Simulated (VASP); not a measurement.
# Si (a cell with a defect) in VASP: a series of runs

Si (a cell with a defect) is run at these levels: PBE; tasks: single point.

Program: VASP 6.6.1. These are calculated values, not measurements. Logs are shortened: lines on timing, memory, paths and dates and some standing lists are left out, and cuts for length are marked.

## Step 1: The cell of the first run

The cell holds a defect, 63 atoms: a = 10.860 Å, b = 10.860 Å, c = 10.860 Å, α = 90.00°, β = 90.00°, γ = 90.00°.

## Step 2: Single point, PBE

The input, INCAR:

```
SYSTEM = Si
PREC = Accurate ; ENCUT = 520
EDIFF = 1E-6 ; ISMEAR = -1
SIGMA = 0.02 ; LREAL = Auto
LASPH = .True. ; NELM = 60
ALGO = Normal ; ISIF = 2
LWAVE = .False. ; LCHARG = .False.
GGA = PE ; NELECT = 250.0
NBANDS = 163
```

The input, KPOINTS:

```
regular mesh
0
Gamma
  1 1 1
  0 0 0
```

The input, POSCAR:

```
Si
1.0
   10.8600000000      0.0000000000      0.0000000000
    0.0000000000     10.8600000000      0.0000000000
    0.0000000000      0.0000000000     10.8600000000
Si
63
Direct
    0.5000000000      0.0000000000      0.0000000000
    0.6257648250      0.1265509208      0.1257648250
    0.7499677716      0.2500322284     -0.0000573665
    0.8734490792      0.3742351750      0.1257648250
    0.7515004604     -0.0020241252      0.2515004604
    0.8751368324      0.1248631676      0.3751368324
    0.0000000000      0.0000000000      0.0000000000
    0.1249070902      0.1249070902      0.1242999079
    0.2500322284      0.2500322284      0.0000573665
    0.3751639042      0.3751639042      0.1248360958
    0.5000000000      0.5000000000      0.0000000000
    0.6248360958      0.6248360958      0.1248360958
    0.7499677716      0.7499677716      0.0000573665
    0.8750929098      0.8750929098      0.1242999079
    0.2484995396      0.0020241252      0.2515004604
    0.3757000921      0.1249070902      0.3750929098
    0.4999426335      0.2500322284      0.2499677716
    0.6257648250      0.3742351750      0.3734490792
    0.7499677716      0.5000573665      0.2499677716
    0.8750929098      0.6242999079      0.3750929098
    0.5000000000      0.0000000000      0.5000000000
    0.6242999079      0.1249070902      0.6249070902
    0.7515004604      0.2484995396      0.5020241252
    0.8750929098      0.3757000921      0.6249070902
    0.7515004604      0.0020241252      0.7484995396
    0.8750929098      0.1249070902      0.8757000921
    0.0000000000      0.5000000000      0.0000000000
    0.1265509208      0.6257648250      0.1257648250
    0.2500322284      0.7499677716     -0.0000573665
    0.3742351750      0.8734490792      0.1257648250
    0.0020241252      0.2484995396      0.2515004604
    0.1249070902      0.3757000921      0.3750929098
    0.2500322284      0.4999426335      0.2499677716
    0.3742351750      0.6257648250      0.3734490792
    0.5000573665      0.7499677716      0.2499677716
    0.6242999079      0.8750929098      0.3750929098
    0.1248631676     -0.1248631676      0.3751368324
    0.1248631676      0.1248631676      0.6248631676
    0.2484995396      0.2484995396      0.4979758748
    0.3742351750      0.3742351750      0.6265509208
    0.5000000000      0.5000000000      0.5000000000
    0.6257648250      0.6257648250      0.6265509208
    0.7515004604      0.7515004604      0.4979758748
    0.8751368324      0.8751368324      0.6248631676
    0.2484995396     -0.0020241252      0.7484995396
    0.3742351750      0.1265509208      0.8742351750
    0.5000573665      0.2500322284      0.7500322284
    0.6248360958      0.3751639042      0.8751639042
    0.7499677716      0.4999426335      0.7500322284
    0.8734490792      0.6257648250      0.8742351750
   -0.0020241252      0.7515004604      0.2515004604
    0.0000000000      0.5000000000      0.5000000000
    0.1249070902      0.6242999079      0.6249070902
    0.2484995396      0.7515004604      0.5020241252
    0.3757000921      0.8750929098      0.6249070902
   -0.0020241252      0.2484995396      0.7484995396
    0.1265509208      0.3742351750      0.8742351750
    0.2500322284      0.5000573665      0.7500322284
    0.3751639042      0.6248360958      0.8751639042
    0.4999426335      0.7499677716      0.7500322284
    0.6257648250      0.8734490792      0.8742351750
    0.0020241252      0.7515004604      0.7484995396
    0.1249070902      0.8750929098      0.8757000921
```

Potentials or basis: VASP PAW PBE potentials, release 64 (Si).

The run is started by

```console
cat potpaw_PBE.64/Si/POTCAR > POTCAR
mpirun -np 1 vasp_gam > vasp.out
```

OUTCAR:

```text
SYSTEM = Si
   PREC = Accurate
   ENCUT = 520
   EDIFF = 1E-6
   ISMEAR = -1
   LREAL = Auto
   LASPH = .True.
   NELM = 60
   ISIF = 2
   GGA = PE
   NELECT = 250.0

 ion  position               nearest neighbor table
   1  0.500  0.000  0.000-   2 2.37  30 2.37  46 2.37  61 2.37
   2  0.626  0.127  0.126-   3 2.34  17 2.34   1 2.37   5 2.38
   3  0.750  0.250  1.000-   2 2.34   4 2.34  26 2.35  48 2.35
   4  0.873  0.374  0.126-   3 2.34  19 2.34  27 2.37  31 2.38
   5  0.752  0.998  0.252-  14 2.34  36 2.34   6 2.35   2 2.38
   6  0.875  0.125  0.375-   5 2.35  23 2.35  31 2.35
   7  0.000  0.000  0.000-   8 2.35  14 2.35  26 2.35  63 2.35
   8  0.125  0.125  0.124-  15 2.34  31 2.34   7 2.35   9 2.35
   9  0.250  0.250  0.000-  46 2.34  57 2.34   8 2.35  10 2.35
  10  0.375  0.375  0.125-  11 2.35   9 2.35  17 2.35  33 2.35
  11  0.500  0.500  0.000-  10 2.35  12 2.35  48 2.35  59 2.35
  12  0.625  0.625  0.125-  11 2.35  13 2.35  19 2.35  35 2.35
[... 22 lines left out ...]
  35  0.500  0.750  0.250-  30 2.34  34 2.34  36 2.35  12 2.35
  36  0.624  0.875  0.375-   5 2.34  43 2.34  21 2.35  35 2.35
  37  0.125  0.875  0.375-  15 2.35  51 2.35  54 2.35
  38  0.125  0.125  0.625-  39 2.35  45 2.35  56 2.35
  39  0.248  0.248  0.498-  16 2.34  32 2.34  38 2.35  40 2.38
  40  0.374  0.374  0.627-  47 2.34  58 2.34  41 2.37  39 2.38
  41  0.500  0.500  0.500-  18 2.37  34 2.37  40 2.37  42 2.37
  42  0.626  0.626  0.627-  49 2.34  60 2.34  41 2.37  43 2.38
  43  0.752  0.752  0.498-  20 2.34  36 2.34  44 2.35  42 2.38
  44  0.875  0.875  0.625-  25 2.35  43 2.35  62 2.35
  45  0.248  0.998  0.748-  55 2.34  63 2.34  38 2.35  46 2.38
  46  0.374  0.127  0.874-   9 2.34  47 2.34   1 2.37  45 2.38
  47  0.500  0.250  0.750-  40 2.34  46 2.34  22 2.35  48 2.35
  48  0.625  0.375  0.875-  11 2.35   3 2.35  47 2.35  49 2.35
  49  0.750  0.500  0.750-  42 2.34  50 2.34  24 2.35  48 2.35
  50  0.873  0.626  0.874-  13 2.34  49 2.34  27 2.37  62 2.38
[... 11 lines left out ...]
  62  0.002  0.752  0.748-  53 2.34  63 2.34  44 2.35  50 2.38
  63  0.125  0.875  0.876-  45 2.34  62 2.34   7 2.35  29 2.35

  LATTYP: Found a simple cubic cell.
 ALAT       =    10.8600000000

  Lattice vectors:

 A1 = (  10.8600000000,   0.0000000000,   0.0000000000)
 A2 = (   0.0000000000,  10.8600000000,   0.0000000000)
 A3 = (   0.0000000000,   0.0000000000,  10.8600000000)

Analysis of symmetry for initial positions (statically):
=====================================================================
 Subroutine PRICEL returns:
 Original cell was already a primitive cell.

 Routine SETGRP: Setting up the symmetry group for a
 simple cubic supercell.

 Subroutine GETGRP returns: Found 24 space group operations
 (whereof  8 operations were pure point group operations)
 out of a pool of 48 trial point group operations.

The static configuration has the point symmetry D_2d.
 The point group associated with its full space group is T_d .

Analysis of symmetry for dynamics (positions and initial velocities):
=====================================================================
 Subroutine PRICEL returns:
 Original cell was already a primitive cell.

 Routine SETGRP: Setting up the symmetry group for a
 simple cubic supercell.

 Subroutine GETGRP returns: Found 24 space group operations
 (whereof  8 operations were pure point group operations)
 out of a pool of 48 trial point group operations.

The dynamic configuration has the point symmetry D_2d.
 The point group associated with its full space group is T_d .

 Subroutine INISYM returns: Found 24 space group operations
 (whereof  8 operations are pure point group operations),
 and found     1 'primitive' translations

----------------------------------------------------------------------------------------

                                     Primitive cell

  volume of cell :    1280.8241

  direct lattice vectors                    reciprocal lattice vectors
    10.860000000  0.000000000  0.000000000     0.092081031  0.000000000  0.000000000
     0.000000000 10.860000000  0.000000000     0.000000000  0.092081031  0.000000000
     0.000000000  0.000000000 10.860000000     0.000000000  0.000000000  0.092081031

  length of vectors
    10.860000000 10.860000000 10.860000000     0.092081031  0.092081031  0.092081031

  position of ions in fractional coordinates (direct lattice)
     0.500000000  0.000000000  0.000000000
     0.625764825  0.126550921  0.125764825
     0.749967772  0.250032228  0.999942633
     0.873449079  0.374235175  0.125764825
     0.751500460  0.997975875  0.251500460
     0.875136832  0.124863168  0.375136832
[... 55 lines left out ...]
     0.002024125  0.751500460  0.748499540
     0.124907090  0.875092910  0.875700092

  ion indices of the primitive-cell ions
   primitive index   ion index
                 1           1
                 2           2
                 3           3
                 4           4
                 5           5
                 6           6
[... 55 lines left out ...]
                62          62
                63          63

----------------------------------------------------------------------------------------

 KPOINTS: regular mesh

Automatic generation of k-mesh.
 Grid dimensions read from file:
 generate k-points for:    1    1    1

 Generating k-lattice:

  Cartesian coordinates                     Fractional coordinates (reciprocal lattice)
     0.092081031  0.000000000  0.000000000     1.000000000  0.000000000  0.000000000
     0.000000000  0.092081031  0.000000000     0.000000000  1.000000000  0.000000000
     0.000000000  0.000000000  0.092081031     0.000000000  0.000000000  1.000000000

  Length of vectors
     0.092081031  0.092081031  0.092081031

  Shift w.r.t. Gamma in fractional coordinates (k-lattice)
     0.000000000  0.000000000  0.000000000

 Subroutine IBZKPT returns following result:
 ===========================================

 Found      1 irreducible k-points:

 Following reciprocal coordinates:
            Coordinates               Weight
  0.000000  0.000000  0.000000      1.000000
   k-points           NKPTS =      1   k-points in BZ     NKDIM =      1   number of bands    NBANDS=    163
   number of dos      NEDOS =    301   number of ions     NIONS =     63
   total plane-waves  NPLWV = 592704
   dimension x,y,z NGX =    84 NGY =   84 NGZ =   84
   dimension x,y,z NGXF=   168 NGYF=  168 NGZF=  168
   ions per type =              63
   NGX,Y,Z   is equivalent  to a cutoff of  12.86, 12.86, 12.86 a.u.
   NGXF,Y,Z  is equivalent  to a cutoff of  25.72, 25.72, 25.72 a.u.
 SYSTEM =  Si
   PREC   = accura    normal or accurate (medium, high low for compatibility)
   ISTART =      0    job   : 0-new  1-cont  2-samecut
   ICHARG =      2    charge: 1-file 2-atom 10-const
   ISPIN  =      1    spin polarized calculation?
   LNONCOLLINEAR =      F non collinear calculations
   LSORBIT =      F    spin-orbit coupling
   LASPH  =      T    aspherical Exc in radial PAW
   ENCUT  =  520.0 eV  38.22 Ry    6.18 a.u.  20.19 20.19 20.19*2*pi/ulx,y,z
   NELM   =     60;   NELMIN=  2; NELMDL= -5     # of ELM steps
   EDIFF  = 0.1E-05   stopping-criterion for ELM
   LREAL  =      T    real-space projection
   EDIFFG = 0.1E-04   stopping-criterion for IOM
   NSW    =      0    number of steps for IOM
   IBRION =     -1    ionic relax: 0-MD 1-quasi-New 2-CG
   NFREE  =      0    steps in history (QN), initial steepest desc. (CG)
   ISIF   =      2    stress and relaxation
   ISYM   =      2    0-nonsym 1-usesym 2-fastsym
   POTIM  = 0.5000    time-step for ionic-motion
   TEBEG  =    0.0;   TEEND  =   0.0 temperature during run
   PSTRESS=    0.0 pullay stress
   NELECT =     250.0000    total number of electrons
   NUPDOWN=      -1.0000    fix difference up-down
   EMIN   =  10.00;   EMAX   =-10.00  energy-range for DOS
   EFERMI =   0.00;   METHOD = LEGACY
   ISMEAR =    -1;   SIGMA  =   0.02  broadening in eV -4-tet -1-fermi 0-gaus
   EFERMI_NEDOS =   21; number of points for ismear=-14 and -15
   IALGO  =     38    algorithm
   IMIX   =      4    mixing-type and parameters
     AMIX     =   0.40;   BMIX     =  1.00
     AMIX_MAG =   1.60;   BMIX_MAG =  1.00
  volume/ion in A,a.u.               =      20.33       137.20
  Fermi-wavevector in a.u.,A,eV,Ry     =   0.949639  1.794557 12.269916  0.901813
  Thomas-Fermi vector in A             =   2.077940
   LORBIT       =      0    0 simple, 1 ext, 2 COOP (PROOUT), +10 PAW based schemes
   GGA     = PE    functional components
[... 5 lines left out ...]
 non-spin polarized calculation
  energy-cutoff  :      520.00
  volume of cell :     1280.82
 maximum number of plane-waves:     17229
 NGX is ok and might be reduce to    84
   NGX = 41   NGY = 41   NGZ = 41

 number of electron     249.9999979 magnetization

 Free energy of the ion-electron system (eV)
  ---------------------------------------------------
  ext. energy  EPLUGINS =         0.00000000
  ---------------------------------------------------
  free energy    TOTEN  =      -344.47071886 eV

  energy without entropy =     -344.47071886  energy(sigma->0) =     -344.47071886

 E-fermi :   5.8478     XC(G=0):  -9.2999

 val. band max:        5.4018316416   @ k =   0.0000   0.0000   0.0000
 cond. band min:       6.2937342916   @ k =   0.0000   0.0000   0.0000
 fundamental gap:      0.8919026501
 Fermi energy:         5.8478139644

 k-point     1 :       0.0000    0.0000    0.0000
  band No.  band energies     occupation
      1      -6.2011      2.00000
      2      -5.1572      2.00000
      3      -5.1572      2.00000
      4      -5.1572      2.00000
      5      -5.1414      2.00000
      6      -5.1414      2.00000
[... 129 lines left out ...]
    136       6.8893      0.00000
    137       6.9169      0.00000
 [bands above 137 left out]

------------------------ aborting loop because EDIFF is reached ----------------------------------------

  FORCE on cell =-STRESS in cart. coord.  units (eV):
  Direction    XX          YY          ZZ          XY          YZ          ZX
  --------------------------------------------------------------------------------------
  -------------------------------------------------------------------------------------
  Total       -1.9607288     -1.9607288     -1.9607288      0.0000000      0.0000000      0.0000000
  in kB       -2.4526672     -2.4526672     -2.4526672      0.0000000      0.0000000      0.0000000
  external PRESSURE =      -2.4526672 kB  Pullay stress =       0.0000000 kB

 VOLUME and BASIS-vectors are now :
 -----------------------------------------------------------------------------
  energy-cutoff  :      520.00
  volume of cell :     1280.82
      direct lattice vectors                 reciprocal lattice vectors
    10.860000000  0.000000000  0.000000000     0.092081031  0.000000000  0.000000000
     0.000000000 10.860000000  0.000000000     0.000000000  0.092081031  0.000000000
     0.000000000  0.000000000 10.860000000     0.000000000  0.000000000  0.092081031

 POSITION                                       TOTAL-FORCE (eV/Angst)
 -----------------------------------------------------------------------------------
      5.43000      0.00000      0.00000        -0.000000     -0.000000      0.000000
      6.79581      1.37434      1.36581        -0.003393     -0.004987     -0.003393
      8.14465      2.71535     10.85938        -0.001793      0.001793     -0.003053
      9.48566      4.06419      1.36581         0.004987      0.003393     -0.003393
      8.16129     10.83802      2.73129         0.006571      0.001260      0.006571
      9.50399      1.35601      4.07399        -0.011340      0.011340     -0.011340
[... 55 lines left out ...]
      0.02198      8.16129      8.12871        -0.001260      0.006571     -0.006571
      1.35649      9.50351      9.51010        -0.004647      0.004647     -0.003746
 -----------------------------------------------------------------------------------
    total drift:                                0.000000      0.000000     -0.000000

  FREE ENERGIE OF THE ION-ELECTRON SYSTEM (eV)
  ---------------------------------------------------
  free  energy   TOTEN  =      -344.4707188590 eV

  energy  without entropy=     -344.4707188579  energy(sigma->0) =     -344.47071886
```

Wall time 6.7 min (1 thread of Intel Xeon 6975P-C, shared host); peak memory 1 GiB.

Results:

- Free energy: -344.4707 eV
- Largest force: 0.020 eV/Å

Forces in eV/Å, atoms in the order of the input:
```
Si   0.000  0.000  0.000
Si  -0.003 -0.005 -0.003
Si  -0.002  0.002 -0.003
Si   0.005  0.003 -0.003
Si   0.007  0.001  0.007
Si  -0.011  0.011 -0.011
Si   0.000  0.000  0.000
Si  -0.005 -0.005  0.004
Si   0.002  0.002  0.003
Si  -0.003 -0.003  0.003
Si   0.000  0.000  0.000
Si   0.003  0.003  0.003
Si  -0.002 -0.002  0.003
Si   0.005  0.005  0.004
Si  -0.007 -0.001  0.007
Si  -0.004 -0.005  0.005
Si  -0.003  0.002 -0.002
Si  -0.003  0.003  0.005
Si  -0.002  0.003 -0.002
Si   0.005  0.004  0.005
Si   0.000  0.000  0.000
Si   0.004 -0.005 -0.005
Si   0.007 -0.007 -0.001
Si   0.005 -0.004 -0.005
Si   0.007 -0.001 -0.007
Si   0.005 -0.005 -0.004
Si   0.000  0.000  0.000
Si  -0.005 -0.003 -0.003
Si   0.002 -0.002 -0.003
Si   0.003  0.005 -0.003
Si  -0.001 -0.007  0.007
Si  -0.005 -0.004  0.005
Si   0.002 -0.003 -0.002
Si   0.003 -0.003  0.005
Si   0.003 -0.002 -0.002
Si   0.004  0.005  0.005
Si   0.011 -0.011 -0.011
Si   0.011  0.011  0.011
Si  -0.007 -0.007  0.001
Si   0.003  0.003 -0.005
Si   0.000  0.000  0.000
Si  -0.003 -0.003 -0.005
Si   0.007  0.007  0.001
Si  -0.011 -0.011  0.011
Si  -0.007  0.001 -0.007
Si   0.003 -0.005  0.003
Si   0.003  0.002  0.002
Si   0.003 -0.003 -0.003
Si  -0.002 -0.003  0.002
Si   0.005 -0.003  0.003
Si   0.001  0.007  0.007
Si   0.000  0.000  0.000
Si  -0.005  0.004 -0.005
Si  -0.007  0.007 -0.001
Si  -0.004  0.005 -0.005
Si   0.001 -0.007 -0.007
Si  -0.005  0.003  0.003
Si   0.002  0.003  0.002
Si  -0.003  0.003 -0.003
Si  -0.003 -0.002  0.002
Si  -0.003  0.005  0.003
Si  -0.001  0.007 -0.007
Si  -0.005  0.005 -0.004
```

Levels at points of the mesh, in eV from the Fermi level:
```tsv
k point	band 123	band 124	band 125	band 126	band 127	band 128
(0.00, 0.00, 0.00)	-0.45	-0.45	-0.45	0.45	0.45	0.45
```

Caveat: the k points lie up to 0.58 Å⁻¹ apart; the cell carries a net charge on a neutralising background, which shifts energy and pressure; the cell is charged against a uniform background, so pressure and absolute levels hang on convention.

[end of part 1 of 3]
